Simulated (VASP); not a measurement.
All values below come from HSE06 screened hybrid, VASP's PBE PAW potentials (set 64) (plane waves; VASP 6.6.1).

The input files of a VASP run:

File KPOINTS:
```
Automatic mesh
0
Gamma
1 1 1
0 0 0
```

INCAR:
```
SYSTEM = Zn36O35
PREC = Normal
ENCUT = 400
EDIFF = 1E-5
NELM = 50
ALGO = Normal
LREAL = Auto
LASPH = .TRUE.
ISMEAR = 0
SIGMA = 0.05
GGA = PE
LMAXMIX = 4
LWAVE = .FALSE.
LCHARG = .FALSE.
NELMIN = 4
ISYM = 0
NELECT = 640.0
HFSCREEN = 0.2
AEXX = 0.25
LHFCALC = .TRUE.
PRECFOCK = Fast
ISIF = 0
```

### POSCAR
```
Zn36O35
1
    9.8517776685     0.0000000000     0.0000000000
   -4.9258888341     8.5318886664     0.0000000000
    0.0000000000     0.0000000000    10.5949139258
Zn O
36 35
Direct
  0.2206861495   0.1107951906   0.2475458033
  0.1096094032   0.2215329293   0.0013427252
  0.2173643689   0.1092497829   0.7539275145
  0.1089690464   0.2211573920   0.5021328029
  0.2206421156   0.4432978079   0.2476052623
  0.1120034813   0.5572147233   0.0015233707
  0.2172960073   0.4415837859   0.7539726832
  0.1109862528   0.5552733492   0.4991856580
  0.2223604018   0.7780214329   0.2495462589
  0.1120565363   0.8883277331   0.0013713347
  0.2224103563   0.7780019540   0.7503662476
  0.1110072238   0.8893996326   0.4991053011
  0.5568529114   0.1107910094   0.2474745710
  0.4418748956   0.2169717143   0.9954328420
  0.5588720005   0.1092567197   0.7540373974
  0.4209917858   0.1748853139   0.5161333423
  0.5557991219   0.4446198146   0.2042956198
  0.4418193828   0.5584280117   0.9953780633
  0.5556260300   0.4446335661   0.7531800087
  0.4206555487   0.5798852471   0.5159970397
  0.5568200275   0.7794133827   0.2474602201
  0.4431376069   0.8883556777   0.0014648055
  0.5587449500   0.7829311405   0.7540550451
  0.4452050331   0.8894072920   0.4991659013
  0.8889700661   0.1112381227   0.2502227965
  0.7788569816   0.2214704396   0.0012683393
  0.8891403891   0.1112939735   0.7510014956
  0.7791571878   0.2211602683   0.5021342758
  0.8895257222   0.4433507546   0.2475163364
  0.7833281255   0.5583658417   0.9953600351
  0.8911473672   0.4415997279   0.7539998930
  0.8257574495   0.5795205904   0.5161988476
  0.8894955705   0.7795711919   0.2475141336
  0.7788101997   0.8907745925   0.0013427664
  0.8910946110   0.7829785115   0.7540202127
  0.7792124793   0.8914303495   0.5021971291
  0.2228884458   0.1130939649   0.4381194215
  0.1109876803   0.2222490808   0.1903867660
  0.2208011054   0.1104209825   0.9407322671
  0.1116164445   0.2225289370   0.6896040778
  0.2225922928   0.4431556617   0.4381576307
  0.1115233956   0.5561856903   0.1908154526
  0.2206920304   0.4437646409   0.9407946214
  0.1111807876   0.5556103590   0.6876335983
  0.2224144669   0.7779829341   0.4399564425
  0.1114353844   0.8888672575   0.1906867823
  0.2224090011   0.7779307654   0.9387035532
  0.1111862641   0.8891901632   0.6875611327
  0.5573063241   0.1130269591   0.4380831602
  0.4436881440   0.2206594695   0.1889276115
  0.5564858092   0.1104971850   0.9408330839
  0.4446538947   0.2223303229   0.6931437661
  0.4436992513   0.5564308846   0.1888894646
  0.5556758528   0.4446115530   0.9433609586
  0.4445049180   0.5558006087   0.6929706594
  0.5573175900   0.7778981152   0.4380436018
  0.4441606220   0.8888016970   0.1907433508
  0.5565227473   0.7795597911   0.9408658809
  0.4448695571   0.8892257465   0.6876056290
  0.8891588545   0.1112756361   0.4395380517
  0.7779880058   0.2222835850   0.1903141087
  0.8891650181   0.1112754532   0.9391154553
  0.7778480526   0.2225428094   0.6896176567
  0.8873050408   0.4430428394   0.4381127296
  0.7796325517   0.5565586893   0.1889025376
  0.8899085871   0.4438086969   0.9407988368
  0.7779909790   0.5557455029   0.6931500592
  0.8872722264   0.7775302578   0.4381243999
  0.7779704842   0.8892051187   0.1904283508
  0.8899404663   0.7795558069   0.9408371813
  0.7778089368   0.8887808671   0.6896596398
```

POTCAR, in this order: Zn O (PBE.64 set). Program: vasp_gam. Read from the step before: WAVECAR.

Output

**OUTCAR**
```
 ion  position               nearest neighbor table
   1  0.221  0.111  0.248-  38 1.98  46 1.99  50 2.00  37 2.02
   2  0.110  0.222  0.001-  62 1.99  43 2.00  39 2.00  38 2.00
   3  0.217  0.109  0.754-  39 1.98  40 1.99  48 2.01  52 2.04
   4  0.109  0.221  0.502-  40 1.99  60 1.99  41 2.01  37 2.01
   5  0.221  0.443  0.248-  38 1.98  42 1.99  53 2.00  41 2.02
   6  0.112  0.557  0.002-  47 2.00  66 2.00  43 2.00  42 2.01
   7  0.217  0.442  0.754-  43 1.98  40 1.99  44 2.01  55 2.04
   8  0.111  0.555  0.499-  44 2.00  45 2.00  64 2.02  41 2.02  32 2.94  20 2.94
   9  0.222  0.778  0.250-  46 1.99  57 1.99  42 1.99  45 2.02
  10  0.112  0.888  0.001-  47 2.00  70 2.00  39 2.00  46 2.01
  11  0.222  0.778  0.750-  47 2.00  44 2.01  48 2.01  59 2.01
  12  0.111  0.889  0.499-  48 2.00  45 2.00  37 2.01  68 2.02  32 2.94  16 2.95
  13  0.557  0.111  0.247-  61 1.98  57 1.99  50 2.00  49 2.02
  14  0.442  0.217  0.995-  51 1.97  39 1.97  54 2.02  50 2.05  17 2.94
  15  0.559  0.109  0.754-  51 1.98  63 1.99  59 2.01  52 2.04
  16  0.421  0.175  0.516-  37 1.92  49 1.92  52 1.92  24 2.94  12 2.95
  17  0.556  0.445  0.204-  65 1.92  53 1.92  50 1.92  30 2.94  14 2.94  18 2.95
  18  0.442  0.558  0.995-  58 1.97  43 1.97  54 2.02  53 2.05  17 2.95
  19  0.556  0.445  0.753-  52 2.00  55 2.00  67 2.00  54 2.01
  20  0.421  0.580  0.516-  41 1.92  56 1.92  55 1.92  24 2.94   8 2.94
  21  0.557  0.779  0.247-  69 1.98  57 1.99  53 2.00  56 2.02
  22  0.443  0.888  0.001-  47 2.00  51 2.00  58 2.00  57 2.01
  23  0.559  0.783  0.754-  58 1.98  71 1.99  59 2.01  55 2.04
  24  0.445  0.889  0.499-  59 2.00  45 2.00  49 2.01  56 2.01  20 2.94  16 2.94
...
```

File OSZICAR:
```
       N       E                     dE             d eps       ncg     rms          rms(c)
DAV:   1    -0.401883417702E+03   -0.40188E+03   -0.23456E+01   944   0.437E+01    0.104E+01
DAV:   2    -0.401703568113E+03    0.17985E+00   -0.12130E+01   928   0.145E+01    0.354E+00
DAV:   3    -0.401733554626E+03   -0.29987E-01   -0.98091E-01   992   0.437E+00    0.198E+00
DAV:   4    -0.401737373998E+03   -0.38194E-02   -0.16491E-01   856   0.103E+00    0.113E+00
DAV:   5    -0.401732470206E+03    0.49038E-02   -0.86983E-03   976   0.389E-01    0.669E-01
DAV:   6    -0.401730336805E+03    0.21334E-02   -0.16989E-03  1024   0.218E-01    0.402E-01
DAV:   7    -0.401729801516E+03    0.53529E-03   -0.15025E-03   832   0.105E-01    0.241E-01
DAV:   8    -0.401729604700E+03    0.19682E-03   -0.13829E-04   872   0.624E-02    0.141E-01
DAV:   9    -0.401729538868E+03    0.65831E-04   -0.14980E-04   840   0.476E-02    0.828E-02
DAV:  10    -0.401729517149E+03    0.21719E-04   -0.52705E-05   824   0.416E-02    0.502E-02
DAV:  11    -0.401729510071E+03    0.70782E-05   -0.34474E-05   736   0.278E-02
   1 F= -.40172951E+03 E0= -.40172951E+03  d E =-.853478E-13
```

### OUTCAR
```
------------------------ aborting loop because EDIFF is reached ----------------------------------------
  volume of cell :      890.55
      direct lattice vectors                 reciprocal lattice vectors
     9.851777669  0.000000000  0.000000000     0.101504524  0.058603671  0.000000000
    -4.925888834  8.531888666  0.000000000     0.000000000  0.117207343  0.000000000
     0.000000000  0.000000000 10.594913926     0.000000000  0.000000000  0.094384910
  FREE ENERGIE OF THE ION-ELECTRON SYSTEM (eV)
  ---------------------------------------------------
  free  energy   TOTEN  =      -401.7295100707 eV

  energy  without entropy=     -401.7295100707  energy(sigma->0) =     -401.72951007

  exchange ACFDT corr.  =         0.00000000  see jH, gK, PRB 81, 115126
```
(Selected blocks of OUTCAR.)

The cell is charged, with a uniform compensating background. The supercell is sampled at Γ alone, which is coarse: total energies, pressure and levels can be off, energies of defects by several tenths of an eV.

The cell is a supercell of wurtzite ZnO with one oxygen atom removed (vac_O2), charge +2. The cell's shape comes from a PBE relaxation. The run is not spin-polarised, so no state with unpaired spins was tried.
